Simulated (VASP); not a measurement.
# SnBiO2 (P6_3/mmc) in VASP: single point with PBE

Aim: the single point of SnBiO2 with PBE.

All numbers are computed with VASP 6.6.1; they aren't measurements. Logs are shortened: lines on timing, memory, paths and dates and some standing lists are left out, and cuts for length are marked.

## Step 1: The crystal as given

It takes space group P6_3/mmc (No. 194, hexagonal). Conventional cell: a = 3.377 Å, b = 3.377 Å, c = 13.682 Å, α = 90.00°, β = 90.00°, γ = 120.00°. Around Sn (site symmetry -3m) lie 6 O at 2.48 Å. Around Bi (site symmetry -6m2) lie 6 O at 2.72 Å. O (site symmetry 3m) has 3 Sn at 2.48 Å and 3 Bi at 2.72 Å as nearest neighbours.

The cell was built by a generator and needn't be a form met in nature.

## Step 2: Single point, PBE

File INCAR:

```
SYSTEM = SnBiO2
PREC = Accurate ; ENCUT = 520
EDIFF = 1E-7 ; ISMEAR = 0
SIGMA = 0.1 ; LREAL = .FALSE.
LASPH = .TRUE. ; NELM = 100
ALGO = Fast ; ISIF = 2
LWAVE = .FALSE. ; LCHARG = .FALSE.
GGA = PE ; NBANDS = 51
```

File KPOINTS:

```
Automatic mesh
0
G
  12 12 4
  0 0 0
```

File POSCAR:

```
SnBiO2
1.0
    3.3768197614      0.0000000000      0.0000000000
   -1.6884098807      2.9244116974      0.0000000000
    0.0000000000      0.0000000000     13.6824220600
Sn Bi O
2 2 4
Direct
    0.0000000000      0.0000000000      0.0000000000
    0.0000000000      0.0000000000      0.5000000000
    0.0000000000      0.0000000000      0.2500000000
    0.0000000000      0.0000000000      0.7500000000
    0.6666666667      0.3333333333      0.8884887068
    0.3333333333      0.6666666667      0.1115112932
    0.3333333333      0.6666666667      0.3884887068
    0.6666666667      0.3333333333      0.6115112932
```

Potentials or basis: VASP PAW PBE potentials, release 64 (Sn_d, Bi_d, O).

On the command line:

```sh
$ cat potpaw_PBE.64/Sn_d/POTCAR potpaw_PBE.64/Bi_d/POTCAR potpaw_PBE.64/O/POTCAR > POTCAR
$ mpirun -np 1 vasp_std > vasp.out
```

OUTCAR:

```text
SYSTEM = SnBiO2
   PREC = Accurate
   ENCUT = 520
   EDIFF = 1E-7
   ISMEAR = 0
   LREAL = .FALSE.
   LASPH = .TRUE.
   NELM = 100
   ISIF = 2
   GGA = PE

 ion  position               nearest neighbor table
   1  0.000  0.000  0.000-   5 2.48   6 2.48   5 2.48   6 2.48   5 2.48   6 2.48   3 3.42   4 3.42

   2  0.000  0.000  0.500-   7 2.48   8 2.48   8 2.48   7 2.48   8 2.48   7 2.48   3 3.42   4 3.42

   3  0.000  0.000  0.250-   6 2.72   7 2.72   6 2.72   7 2.72   6 2.72   7 2.72   1 3.42   2 3.42

   4  0.000  0.000  0.750-   5 2.72   8 2.72   5 2.72   8 2.72   5 2.72   8 2.72   1 3.42   2 3.42

   5  0.667  0.333  0.888-   1 2.48   1 2.48   1 2.48   4 2.72   4 2.72   4 2.72
   6  0.333  0.667  0.112-   1 2.48   1 2.48   1 2.48   3 2.72   3 2.72   3 2.72
   7  0.333  0.667  0.388-   2 2.48   2 2.48   2 2.48   3 2.72   3 2.72   3 2.72
   8  0.667  0.333  0.612-   2 2.48   2 2.48   2 2.48   4 2.72   4 2.72   4 2.72

  LATTYP: Found a hexagonal cell.
 ALAT       =     3.3768197614
 C/A-ratio  =     4.0518662608

  Lattice vectors:

 A1 = (   3.3768197614,   0.0000000000,   0.0000000000)
 A2 = (  -1.6884098807,   2.9244116974,   0.0000000000)
 A3 = (   0.0000000000,   0.0000000000,  13.6824220600)

Analysis of symmetry for initial positions (statically):
=====================================================================
 Subroutine PRICEL returns:
 Original cell was already a primitive cell.

 Routine SETGRP: Setting up the symmetry group for a
 hexagonal supercell.

 Subroutine GETGRP returns: Found 24 space group operations
 (whereof 12 operations were pure point group operations)
 out of a pool of 24 trial point group operations.

The static configuration has the point symmetry D_3d.
 The point group associated with its full space group is D_6h.

Analysis of symmetry for dynamics (positions and initial velocities):
=====================================================================
 Subroutine PRICEL returns:
 Original cell was already a primitive cell.

 Routine SETGRP: Setting up the symmetry group for a
 hexagonal supercell.

 Subroutine GETGRP returns: Found 24 space group operations
 (whereof 12 operations were pure point group operations)
 out of a pool of 24 trial point group operations.

The dynamic configuration has the point symmetry D_3d.
 The point group associated with its full space group is D_6h.

 Subroutine INISYM returns: Found 24 space group operations
 (whereof 12 operations are pure point group operations),
 and found     1 'primitive' translations

----------------------------------------------------------------------------------------

                                     Primitive cell

  volume of cell :     135.1168

  direct lattice vectors                    reciprocal lattice vectors
     3.376819761  0.000000000  0.000000000     0.296136623  0.170974559  0.000000000
    -1.688409881  2.924411697  0.000000000     0.000000000  0.341949118  0.000000000
     0.000000000  0.000000000 13.682422060     0.000000000  0.000000000  0.073086475

  length of vectors
     3.376819761  3.376819761 13.682422060     0.341949118  0.341949118  0.073086475

  position of ions in fractional coordinates (direct lattice)
     0.000000000  0.000000000  0.000000000
     0.000000000  0.000000000  0.500000000
     0.000000000  0.000000000  0.250000000
     0.000000000  0.000000000  0.750000000
     0.666666667  0.333333333  0.888488707
     0.333333333  0.666666667  0.111511293
     0.333333333  0.666666667  0.388488707
     0.666666667  0.333333333  0.611511293

  ion indices of the primitive-cell ions
   primitive index   ion index
                 1           1
                 2           2
                 3           3
                 4           4
                 5           5
                 6           6
                 7           7
                 8           8

----------------------------------------------------------------------------------------

 KPOINTS: Automatic mesh

Automatic generation of k-mesh.
 Grid dimensions read from file:
 generate k-points for:   12   12    4

 Generating k-lattice:

  Cartesian coordinates                     Fractional coordinates (reciprocal lattice)
     0.024678052  0.014247880  0.000000000     0.083333333  0.000000000  0.000000000
     0.000000000  0.028495760  0.000000000     0.000000000  0.083333333  0.000000000
     0.000000000  0.000000000  0.018271619     0.000000000  0.000000000  0.250000000

  Length of vectors
     0.028495760  0.028495760  0.018271619

  Shift w.r.t. Gamma in fractional coordinates (k-lattice)
     0.000000000  0.000000000  0.000000000

 Subroutine IBZKPT returns following result:
 ===========================================

 Found     57 irreducible k-points:

 Following reciprocal coordinates:
            Coordinates               Weight
  0.000000  0.000000  0.000000      1.000000
  0.083333 -0.000000  0.000000      6.000000
  0.166667 -0.000000  0.000000      6.000000
  0.250000 -0.000000  0.000000      6.000000
  0.333333 -0.000000  0.000000      6.000000
  0.416667 -0.000000  0.000000      6.000000
[... 16 lines left out ...]
  0.250000 -0.000000  0.250000     12.000000
  0.333333 -0.000000  0.250000     12.000000
 [... further k-points ...]
   k-points           NKPTS =     57   k-points in BZ     NKDIM =     57   number of bands    NBANDS=     51
   number of dos      NEDOS =    301   number of ions     NIONS =      8
   total plane-waves  NPLWV =  84672
   dimension x,y,z NGX =    28 NGY =   28 NGZ =  108
   dimension x,y,z NGXF=    56 NGYF=   56 NGZF=  216
   ions per type =               2   2   4
   NGX,Y,Z   is equivalent  to a cutoff of  13.78, 13.78, 13.12 a.u.
   NGXF,Y,Z  is equivalent  to a cutoff of  27.57, 27.57, 26.24 a.u.
 SYSTEM =  SnBiO2
   PREC   = accura    normal or accurate (medium, high low for compatibility)
   ISTART =      0    job   : 0-new  1-cont  2-samecut
   ICHARG =      2    charge: 1-file 2-atom 10-const
   ISPIN  =      1    spin polarized calculation?
   LNONCOLLINEAR =      F non collinear calculations
   LSORBIT =      F    spin-orbit coupling
   LASPH  =      T    aspherical Exc in radial PAW
   ENCUT  =  520.0 eV  38.22 Ry    6.18 a.u.   6.28  6.28 25.44*2*pi/ulx,y,z
   NELM   =    100;   NELMIN=  2; NELMDL= -5     # of ELM steps
   EDIFF  = 0.1E-06   stopping-criterion for ELM
   LREAL  =      F    real-space projection
   EDIFFG = 0.1E-05   stopping-criterion for IOM
   NSW    =      0    number of steps for IOM
   IBRION =     -1    ionic relax: 0-MD 1-quasi-New 2-CG
   NFREE  =      0    steps in history (QN), initial steepest desc. (CG)
   ISIF   =      2    stress and relaxation
   ISYM   =      2    0-nonsym 1-usesym 2-fastsym
   POTIM  = 0.5000    time-step for ionic-motion
   TEBEG  =    0.0;   TEEND  =   0.0 temperature during run
   PSTRESS=    0.0 pullay stress
   NELECT =      82.0000    total number of electrons
   NUPDOWN=      -1.0000    fix difference up-down
   EMIN   =  10.00;   EMAX   =-10.00  energy-range for DOS
   EFERMI =   0.00;   METHOD = LEGACY
   ISMEAR =     0;   SIGMA  =   0.10  broadening in eV -4-tet -1-fermi 0-gaus
   EFERMI_NEDOS =   21; number of points for ismear=-14 and -15
   IALGO  =     68    algorithm
   IMIX   =      4    mixing-type and parameters
     AMIX     =   0.40;   BMIX     =  1.00
     AMIX_MAG =   1.60;   BMIX_MAG =  1.00
  volume/ion in A,a.u.               =      16.89       113.98
  Fermi-wavevector in a.u.,A,eV,Ry     =   1.386042  2.619239 26.138313  1.921112
  Thomas-Fermi vector in A             =   2.510395
   LORBIT       =      0    0 simple, 1 ext, 2 COOP (PROOUT), +10 PAW based schemes
   GGA     = PE    functional components
   LHFCALC =     F    Hartree Fock is set to
   AEXX    =    0.0000 exact exchange contribution
   IVDW    =     0    specifies the selected vdW correction
   LEPSILON=     F    determine dielectric tensor
   LRPA    =     F    only Hartree local field effects (RPA)
 non-spin polarized calculation
 RMM-DIIS sequential band-by-band and
 Gauss-broadening in eV      SIGMA  =   0.10
  energy-cutoff  :      520.00
  volume of cell :      135.12
 maximum number of plane-waves:      3675
 NGX is ok and might be reduce to    28
   NGX = 13   NGY = 13   NGZ = 51

 number of electron      82.0000012 magnetization

 Free energy of the ion-electron system (eV)
  ---------------------------------------------------
  ext. energy  EPLUGINS =         0.00000000
  ---------------------------------------------------
  free energy    TOTEN  =       -40.55674465 eV

  energy without entropy =      -40.54493016  energy(sigma->0) =      -40.55083741

 E-fermi :   8.1769     XC(G=0): -10.9252

 val. band max:        8.1735195581   @ k =   0.3333   0.3333   0.0000
 cond. band min:       8.1996491561   @ k =   0.2500   0.1667   0.0000
 fundamental gap:      0.0261295980
 Fermi energy:         8.1769272484

 k-point     1 :       0.0000    0.0000    0.0000
  band No.  band energies     occupation
      1     -15.6057      2.00000
      2     -15.6033      2.00000
      3     -15.4375      2.00000
      4     -15.4375      2.00000
      5     -15.4375      2.00000
      6     -15.4375      2.00000
[... 43 lines left out ...]
     50      15.2064      0.00000
     51      15.3977      0.00000

 k-point     2 :       0.0833   -0.0000    0.0000
  band No.  band energies     occupation
      1     -15.5983      2.00000
      2     -15.5957      2.00000
      3     -15.4394      2.00000
      4     -15.4394      2.00000
      5     -15.4247      2.00000
      6     -15.4247      2.00000
[... 43 lines left out ...]
     50      15.0103      0.00000
     51      15.1661      0.00000

 k-point     3 :       0.1667   -0.0000    0.0000
  band No.  band energies     occupation
      1     -15.5802      2.00000
      2     -15.5778      2.00000
      3     -15.4425      2.00000
      4     -15.4424      2.00000
      5     -15.4336      2.00000
      6     -15.4333      2.00000
[... 1123 lines left out ...]
     50      13.1972      0.00000
     51      14.5074      0.00000

 k-point    24 :       0.3333   -0.0000    0.2500
  band No.  band energies     occupation
      1     -15.5579      2.00000
      2     -15.5567      2.00000
      3     -15.4924      2.00000
      4     -15.4917      2.00000
      5     -15.4254      2.00000
      6     -15.4246      2.00000
[... 43 lines left out ...]
     50      13.2785      0.00000
     51      14.2075      0.00000

 [... further k-points ...]

------------------------ aborting loop because EDIFF is reached ----------------------------------------

  FORCE on cell =-STRESS in cart. coord.  units (eV):
  Direction    XX          YY          ZZ          XY          YZ          ZX
  --------------------------------------------------------------------------------------
  -------------------------------------------------------------------------------------
  Total       -0.0460942     -0.0460942      0.0455042      0.0000000     -0.0000000      0.0000000
  in kB       -0.5465719     -0.5465719      0.5395764      0.0000000     -0.0000000      0.0000000
  external PRESSURE =      -0.1845225 kB  Pullay stress =       0.0000000 kB

 VOLUME and BASIS-vectors are now :
 -----------------------------------------------------------------------------
  energy-cutoff  :      520.00
  volume of cell :      135.12
      direct lattice vectors                 reciprocal lattice vectors
     3.376819761  0.000000000  0.000000000     0.296136623  0.170974559  0.000000000
    -1.688409881  2.924411697  0.000000000     0.000000000  0.341949118  0.000000000
     0.000000000  0.000000000 13.682422060     0.000000000  0.000000000  0.073086475

 POSITION                                       TOTAL-FORCE (eV/Angst)
 -----------------------------------------------------------------------------------
      0.00000      0.00000      0.00000        -0.000000      0.000000      0.000000
      0.00000      0.00000      6.84121        -0.000000      0.000000      0.000000
      0.00000      0.00000      3.42061        -0.000000      0.000000      0.000000
      0.00000      0.00000     10.26182        -0.000000     -0.000000      0.000000
      1.68841      0.97480     12.15668        -0.000000     -0.000000     -0.009666
     -0.00000      1.94961      1.52574         0.000000      0.000000      0.009666
     -0.00000      1.94961      5.31547        -0.000000      0.000000     -0.009666
      1.68841      0.97480      8.36696         0.000000     -0.000000      0.009666
 -----------------------------------------------------------------------------------
    total drift:                                0.000000      0.000000      0.000000

  FREE ENERGIE OF THE ION-ELECTRON SYSTEM (eV)
  ---------------------------------------------------
  free  energy   TOTEN  =       -40.5567446498 eV

  energy  without entropy=      -40.5449301637  energy(sigma->0) =      -40.55083741
```

It took 12 min on 1 thread of AMD EPYC 9R45 (Zen 5), shared host; peak memory 0.46 GiB.

What came out:

| Quantity | Value |
| --- | --- |
| Free energy | -40.5567 eV |
| Pressure | 0.0 GPa |
| Largest force | 0.010 eV/Å |
| Band gap on the k mesh | none (metal or under the smearing width) |

Forces in eV/Å, atoms in the order of the input:
```
Sn   0.000  0.000  0.000
Sn   0.000  0.000  0.000
Bi   0.000  0.000  0.000
Bi   0.000  0.000  0.000
O    0.000  0.000 -0.010
O    0.000  0.000  0.010
O    0.000  0.000 -0.010
O    0.000  0.000  0.010
```

Caveat: spin-orbit coupling is left out, which moves the levels of the heavy elements.
